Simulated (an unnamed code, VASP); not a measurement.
**HC10 (zigzag C ribbon N=10 H edges) in two plane-wave programs**

Wanted: the spread between two codes on one cell, functional and k mesh. Of the first pair: The structure shown is the start of the unnamed-code relaxation below; VASP solves that cell, so the two are compared at the walk's first step.

Main program and level: unnamed code; plane waves, with VASP 6.6.1 beside it; PBE.

## 1. The starting structure

The cell holds 22 atoms: 2 H and 20 C. Its edges and angles: a = 29.020 Å, b = 7.000 Å, c = 2.460 Å, α = 90.0°, β = 90.0°, γ = 90.0°. Vacuum lies along a and b. The structure's axis is c.

## 2. The unnamed code: relaxation, PBE

The unnamed code runs on its default PAW (the set named soft_2) files.

The two programs are compared at the cell with which this relaxation starts, whose forces are those of its first step.

input.yaml

```yaml
crystal:
  lattice:
    - [29.02, 0.0, 0.0]
    - [0.0, 7.0, 0.0]
    - [0.0, 0.0, 2.4595121467]
  atoms:
    - { symbol: H, position: [0.120606478, 0.5, 0.0] }
    - { symbol: C, position: [0.157477602, 0.5, 0.0], spin: 0.5 }
    - { symbol: C, position: [0.255341144, 0.5, 0.0] }
    - { symbol: C, position: [0.304272915, 0.5, 0.0] }
    - { symbol: C, position: [0.402136458, 0.5, 0.0] }
    - { symbol: C, position: [0.451068229, 0.5, 0.0] }
    - { symbol: C, position: [0.548931771, 0.5, 0.0] }
    - { symbol: C, position: [0.597863542, 0.5, 0.0] }
    - { symbol: C, position: [0.695727085, 0.5, 0.0] }
    - { symbol: C, position: [0.744658856, 0.5, 0.0] }
    - { symbol: C, position: [0.842522398, 0.5, 0.0], spin: 0.5 }
    - { symbol: H, position: [0.879393522, 0.5, 0.0] }
    - { symbol: C, position: [0.181943487, 0.5, 0.5] }
    - { symbol: C, position: [0.230875258, 0.5, 0.5] }
    - { symbol: C, position: [0.328738801, 0.5, 0.5] }
    - { symbol: C, position: [0.377670572, 0.5, 0.5] }
    - { symbol: C, position: [0.475534114, 0.5, 0.5] }
    - { symbol: C, position: [0.524465886, 0.5, 0.5] }
    - { symbol: C, position: [0.622329428, 0.5, 0.5] }
    - { symbol: C, position: [0.671261199, 0.5, 0.5] }
    - { symbol: C, position: [0.769124742, 0.5, 0.5] }
    - { symbol: C, position: [0.818056513, 0.5, 0.5] }
magnetization:
  spin_polarized: true
kpoints:
  mp_grid: { grid: [1, 1, 33] }
scf:
  occupations: { method: fermi_dirac, width: 0.05 }
hamiltonian:
  xc: pbe
relax:
  cell: { fix: [a, b, alpha, beta, gamma] }
  max_steps: 60
```

Run with:

```console
> dft run input.yaml --threads 4 --pin off --max-ram 16384MiB --backend cpu --events-out ev --progress --plain --runs-dir out
```

Numbers of over 12 decimals in the logs are rounded to 6 here.

What it wrote:

```text
Engine: dft, aarch64-unknown-linux-gnu
Pseudopotentials: kind: paw
Pseudopotential: H, paw, valence charge 1, recommended cutoff 420 eV (normal), H.paw
Pseudopotential: C, paw, valence charge 4, recommended cutoff 420 eV (normal), C.paw
Functional definition: PBE
  parameter kappa = 0.804
  parameter beta = 0.066725
  exchange = pbe_x(kappa = kappa, mu = beta*pi^2/3)
  correlation = pbe_c(beta = beta)
Crystal: 22 atoms, lattice volume = 499.625 Å³
Basis set: ecut = 420 eV, 9707 PW (Γ), exchange–correlation on 400×96×36 points (8 copies of the dense FFT grid, shifted against one another)
Bands: 64, of which v1, the nominal top of the filled ones, is band 41 counted from 1 (40 counted from 0)
Symmetry: 8 space group operations
Space group: Pmmm (ITA 47), of the structure as read, at distance tolerance 7.9e-5 Å
Magnetic group: BNS 47.249 (UNI 347), of the structure as read, at distance tolerance 7.9e-5 Å
k-points: 17 of 33
Non-local potential: H, projectors of the file, l = 0: 2, l = 1: 1
Non-local potential: C, projectors of the file, l = 0: 2, l = 1: 2, l = 2: 1
PAW form: soft (Blöchl's): semilocal exchange-correlation on the pseudo side does not see the compensation charge
PAW one-centre angular grid: H, 110 points (default); XC on 64 Gauss nodes
PAW one-centre angular grid: C, 110 points (default); XC on 64 Gauss nodes
Initial density: superposition of atomic densities (neutral atoms: chi_scale 0, normalization atom)
Starting moments: Σ|m| = 1 μB on 2 of 22 sites
Initial wavefunctions: pseudopotential atomic-orbital guess
Functional: x = pbe(κ = 0.804, μ = 0.219515), c = pbe(β = 0.066725)
SCF iter   1: F=—  HF=-5062.658992 eV  |F-HF|=—  |Δ(HF+E_count)|=         —  Δρ=4.19e-2 (↑3.96e-2 ↓4.19e-2)  dr2=3.14e1  dr2_m=6.74e-2  M=0.518 μB ∫|m|=0.688 μB  β_m=0.30  ethr=3.10e-3  ⟨swp⟩=9.4  Hψ=12237  notcnv=0  defer=186
preconditioner: auto → LDOS  [metal: Δε(μ)=0.041 eV  Ē_g=16.276 eV  σ=0.050 eV  W_gap=0.20  n_scr=70 (ndim 8)  ℏωp=15.0 eV  f_vac=0.520  D(μ)=0.88/eV (n_scr^D=4)]
spin=Collinear: LDOS preconditioning applied to the charge; magnetization (m = ρ↑ − ρ↓) channel mixes plain (no charge-response kernel on spin).
SCF iter   2: F=—  HF=-5053.983971 eV  |F-HF|=—  |Δ(HF+E_count)|=    8.68e0  Δρ=2.57e-2 (↑2.42e-2 ↓2.57e-2)  dr2=1.08e1  dr2_m=3.66e-2  M=0.522 μB ∫|m|=0.704 μB  β_m=0.30  ethr=3.10e-3  ⟨swp⟩=3.2  Hψ=4378  notcnv=0  defer=529
SCF iter   3: F=—  HF=-5049.993046 eV  |F-HF|=—  |Δ(HF+E_count)|=    3.99e0  Δρ=5.48e-3 (↑5.48e-3 ↓5.24e-3)  dr2=2.19e-1  dr2_m=2.05e-2  M=0.518 μB ∫|m|=0.706 μB  β_m=0.30  ethr=3.10e-3  ⟨swp⟩=3.7  Hψ=3704  notcnv=0  defer=528
SCF iter   4: F=—  HF=-5050.023602 eV  |F-HF|=—  |Δ(HF+E_count)|=   3.06e-2  Δρ=2.63e-3 (↑2.60e-3 ↓2.63e-3)  dr2=3.41e-2  dr2_m=1.11e-2  M=0.529 μB ∫|m|=0.730 μB  β_m=1.00  ethr=2.67e-4  ⟨swp⟩=4.4  Hψ=3860  notcnv=0  defer=513
SCF iter   5: F=—  HF=-5050.054632 eV  |F-HF|=—  |Δ(HF+E_count)|=   3.10e-2  Δρ=6.78e-4 (↑6.78e-4 ↓6.59e-4)  dr2=3.20e-3  dr2_m=6.30e-4  M=0.546 μB ∫|m|=0.793 μB  β_m=1.00  ethr=4.16e-5  ⟨swp⟩=2.3  Hψ=3034  notcnv=0  defer=513
SCF iter   6: F=—  HF=-5050.058336 eV  |F-HF|=—  |Δ(HF+E_count)|=   3.70e-3  Δρ=3.29e-4 (↑3.29e-4 ↓2.64e-4)  dr2=5.69e-4  dr2_m=1.57e-4  M=0.554 μB ∫|m|=0.834 μB  β_m=1.00  ethr=3.91e-6  ⟨swp⟩=2.1  Hψ=3107  notcnv=0  defer=513
SCF iter   7: F=—  HF=-5050.059286 eV  |F-HF|=—  |Δ(HF+E_count)|=   9.49e-4  Δρ=1.33e-4 (↑1.33e-4 ↓1.09e-4)  dr2=5.36e-5  dr2_m=4.41e-5  M=0.557 μB ∫|m|=0.858 μB  β_m=1.00  ethr=6.94e-7  ⟨swp⟩=2.2  Hψ=3199  notcnv=0  defer=513
SCF iter   8: F=—  HF=-5050.059422 eV  |F-HF|=—  |Δ(HF+E_count)|=   1.36e-4  Δρ=6.34e-5 (↑6.03e-5 ↓6.34e-5)  dr2=1.09e-5  dr2_m=1.27e-5  M=0.559 μB ∫|m|=0.871 μB  β_m=1.00  ethr=6.53e-8  ⟨swp⟩=2.0  Hψ=3315  notcnv=0  defer=513
SCF iter   9: F=—  HF=-5050.059547 eV  |F-HF|=—  |Δ(HF+E_count)|=   1.25e-4  Δρ=3.14e-5 (↑3.14e-5 ↓2.81e-5)  dr2=1.03e-6  dr2_m=3.81e-6  M=0.560 μB ∫|m|=0.879 μB  β_m=0.30  ethr=1.33e-8  ⟨swp⟩=2.0  Hψ=3074  notcnv=0  defer=513
Mixer restart at iter 9: flushing history
spin-set hold released at iteration 9 (site moments contracting): the magnetisation degrees of freedom join the quasi-Newton model from the next iteration; the mixer history was flushed
SCF iter  10: F=—  HF=-5050.059596 eV  |F-HF|=—  |Δ(HF+E_count)|=   4.92e-5  Δρ=2.70e-5 (↑2.70e-5 ↓2.52e-5)  dr2=4.51e-7  dr2_m=3.00e-6  M=0.560 μB ∫|m|=0.880 μB  β_m=0.65  ethr=1.25e-9  ⟨swp⟩=2.0  Hψ=3052  notcnv=0  defer=513
SCF iter  11: F=—  HF=-5050.059650 eV  |F-HF|=—  |Δ(HF+E_count)|=   5.34e-5  Δρ=1.25e-5 (↑1.25e-5 ↓1.13e-5)  dr2=2.91e-8  dr2_m=6.44e-7  M=0.561 μB ∫|m|=0.886 μB  β_m=0.82  ethr=5.50e-10  ⟨swp⟩=3.0  Hψ=4128  notcnv=0  defer=513
[...]
SCF iter   3: F=—  HF=-5050.123558 eV  |F-HF|=—  |Δ(HF+E_count)|=   1.15e-4  Δρ=3.27e-6 (↑3.27e-6 ↓3.24e-6)  dr2=1.14e-7  dr2_m=1.73e-9  M=0.543 μB ∫|m|=0.861 μB  β_m=0.50  ethr=4.89e-9  ⟨swp⟩=2.1  Hψ=3515  notcnv=0  defer=1
SCF iter   4: F=—  HF=-5050.123559 eV  |F-HF|=—  |Δ(HF+E_count)|=   7.40e-9  Δρ=1.53e-6 (↑1.45e-6 ↓1.53e-6)  dr2=1.38e-8  dr2_m=7.72e-10  M=0.543 μB ∫|m|=0.861 μB  β_m=0.61  ethr=1.39e-10  ⟨swp⟩=2.1  Hψ=3280  notcnv=0  defer=1
[...]
SCF iter   3: F=—  HF=-5050.123475 eV  |F-HF|=—  |Δ(HF+E_count)|=  4.37e-10  Δρ=3.56e-7 (↑3.56e-7 ↓3.36e-7)  dr2=5.12e-10  dr2_m=9.80e-11  M=0.543 μB ∫|m|=0.861 μB  β_m=0.65  ethr=1.39e-12  ⟨swp⟩=1.0  Hψ=1781  notcnv=0  defer=28
SCF iter   4: F=-5050.123475 eV  HF=-5050.123475 eV  |F-HF|=3.64e-12  |Δ(HF+E_count)|=  6.45e-10  Δρ=8.90e-8 (↑6.64e-8 ↓8.90e-8)  dr2=6.04e-11  dr2_m=1.73e-11  M=0.543 μB ∫|m|=0.861 μB  ethr=1.00e-12  ⟨swp⟩=2.3  Hψ=6959  notcnv=0
SCF 7 converged in 4 iterations: F = -5050.123475 eV  dr2 = 6.04e-11
relax step   7: F+E_penalty+E_count = -5050.12347488 eV  Δ(F+E_penalty+E_count) = +8.363e-5 eV  max|allowed force component| = 1.087e-3 eV/Å  Δτ_max = 0.0000 Å  P = +0.044 GPa  Ω = 500.679 Å³  fix = [a, b, alpha, beta, gamma]  reactions: a +0.002, b +0.133 GPa  stress off target by 1.29e-3 GPa on what of the cell is left free  SCF on the basis re-selected at this cell (its energy is not comparable with the rows above)  (4 SCF iters)
basis re-selected at this cell: Δ(F+E_penalty+E_count) = +8.363e-5 eV, ΔP = -0.000 GPa vs the last step (what re-selecting the basis moved, of the pressure what is left beyond the Pulay correction that the steps carried, after the strain that the cell walked since its last selection, with what the two solves' SCF thresholds leave and, on support functions, any second-order correction that the steps lacked; it is no m [...]
SCF converged after 4 iterations
Magnetization: 0.5427 μB (41.2713 up, 40.7287 down)
Absolute magnetization: 0.8614 μB (∫|ρ↑−ρ↓|, with the PAW one-centre terms)
Spin contamination: 0.0112 ħ² per cell (⟨S²⟩ above its minimum at these occupations)
Per-site moments (μB) at R_I (Å): [(-0.00210478, 0.450503), (0.054575, 0.450503), (-0.010601, 0.586082), (0.00993337, 0.586711), (-0.00232834, 0.586882), (0.00119469, 0.586935), (0.00119469, 0.586935), (-0.00232834, 0.586882), (0.00993337, 0.586711), (-0.010601, 0.586082), (0.054575, 0.450503), (-0.00210478, 0.450503), (-0.022414, 0.580908), (0.028653, 0.586082), (-0.00505945, 0.586711), (0.00388354, 0.586882), (-0.00055186, 0.586935), (-0.00055186, 0.586935), (0.00388354, 0.586882), (-0.00505945, 0.586711), (0.028653, 0.586082), (-0.022414, 0.580908)]
Free energy (F): -5050.123475 eV
Harris-Foulkes:  -5050.123475 eV  (|F-HF|=3.64e-12)
Internal energy: -5050.117115 eV  (E = F + TS)
E sigma→0 (E₀):  -5050.120295 eV
Entropy (-TS):   -0.006360 eV (-0.289 meV/atom)
Fermi energy:    -0.058880 eV
--- Per-component energies (eV) ---
  E_band       = -743.559309
  E_kinetic    = 1842.142286
  E_local      = -19358.228322  (includes V_loc(G=0)·N_el)
  E_nonlocal   = 549.341251
  E_hartree    = 8785.002356
  E_xc         = -976.478129
  E_vxc        = -1209.528127  (∫ρ·V_xc dr)
  E_paw        = -1987.861710  (= ΣΔE_a)
  E_vpaw       = -137.288947  (= ΣTr[D̂ρ^β])
  E_aug_tail   = -0.002600  (compensation charges beyond the density's cutoff)
  E_ewald      = 6095.967753
  E_smearing   = -0.006360  (= −TS)
  E_closure    = 0.000000  (closes the sum)
  Σ components = -5050.123475   (vs F -5050.123475, Δ=0.00e0)
--- Forces (eV/Å), atoms counted from 1 ---
  atom   1  H      0.00059134     0.00000000    -0.00000000
  atom   2  C     -0.00082230     0.00000000     0.00000000
  atom   3  C     -0.00108670     0.00000000    -0.00000000
  atom   4  C      0.00098455    -0.00000000     0.00000000
  atom   5  C     -0.00070574    -0.00000000     0.00000000
  atom   6  C      0.00064990     0.00000000    -0.00000000
  atom   7  C     -0.00064990    -0.00000000     0.00000000
  atom   8  C      0.00070574     0.00000000    -0.00000000
  atom   9  C     -0.00098455     0.00000000    -0.00000000
  atom  10  C      0.00108670    -0.00000000     0.00000000
  atom  11  C      0.00082230    -0.00000000     0.00000000
  atom  12  H     -0.00059134    -0.00000000     0.00000000
  atom  13  C      0.00006435    -0.00000000     0.00000000
  atom  14  C      0.00076574     0.00000000    -0.00000000
  atom  15  C     -0.00093002    -0.00000000     0.00000000
  atom  16  C      0.00078308     0.00000000    -0.00000000
  atom  17  C     -0.00062103     0.00000000    -0.00000000
  atom  18  C      0.00062103    -0.00000000     0.00000000
  atom  19  C     -0.00078308    -0.00000000     0.00000000
  atom  20  C      0.00093002     0.00000000    -0.00000000
  atom  21  C     -0.00076574    -0.00000000     0.00000000
  atom  22  C     -0.00006435     0.00000000    -0.00000000
  max |Σ_I F_I| component: 1.22e-19 eV/Å
--- Stress (GPa, compression-positive) ---
        0.001533       0.000000       0.000000
        0.000000       0.133075      -0.000000
        0.000000      -0.000000      -0.001288
  P = ⅓ Tr σ = 0.0444 GPa (0.444 kbar)
--- Relaxed structure (5 steps of the walk, 5 accepted, 2 SCFs on fresh bases) ---
  F+E_penalty+E_count = -5050.12347488 eV   max|allowed force component| = 1.087e-3 eV/Å   (the final SCF, on the basis selected at the relaxed cell)
  cell:  # Å, volume = 500.6794 Å³
    - [29.02, 0, 0]
    - [0, 7.0, 0]
    - [0, 0, 2.464701]
  atoms:
    - { symbol: H, position: [0.119186, 0.5, 0.0] }
    - { symbol: C, position: [0.156820, 0.5, 0] }
    - { symbol: C, position: [0.254362, 0.5, 0] }
    - { symbol: C, position: [0.303631, 0.5, 0.0] }
    - { symbol: C, position: [0.401778, 0.5, 0] }
    - { symbol: C, position: [0.450922, 0.5, 0] }
    - { symbol: C, position: [0.549078, 0.5, 0.0] }
    - { symbol: C, position: [0.598222, 0.5, 0.0] }
    - { symbol: C, position: [0.696369, 0.5, 0.0] }
    - { symbol: C, position: [0.745638, 0.5, 0] }
    - { symbol: C, position: [0.843180, 0.5, 0] }
    - { symbol: H, position: [0.880814, 0.5, 0.0] }
    - { symbol: C, position: [0.180305, 0.5, 0.500000] }
    - { symbol: C, position: [0.229996, 0.5, 0.500000] }
    - { symbol: C, position: [0.328103, 0.5, 0.500000] }
    - { symbol: C, position: [0.377278, 0.5, 0.500000] }
    - { symbol: C, position: [0.475432, 0.5, 0.500000] }
    - { symbol: C, position: [0.524568, 0.5, 0.500000] }
    - { symbol: C, position: [0.622722, 0.5, 0.500000] }
    - { symbol: C, position: [0.671897, 0.5, 0.500000] }
    - { symbol: C, position: [0.770004, 0.5, 0.500000] }
    - { symbol: C, position: [0.819695, 0.5, 0.500000] }
```

It took 2.6 min on 4 threads of Arm Neoverse V1, shared host; peak memory 1.7 GiB.

(Part 1 of 3 ends here.)

[Lines on the potential files, build, host, timing and source positions are cut from VASP's logs without a mark.]

[Logs are printed without paths, hosts, clocks, repeated set-up lines and the standing remarks that a program may print on its own settings, such as how far it seeks lower states.]

[Hosts, paths, dates, database ids (printed as entryN), source tags and the programs' standing remarks are cut or masked in the printed files.]

[VASP runs that did not converge can be left out without a line of their own.]
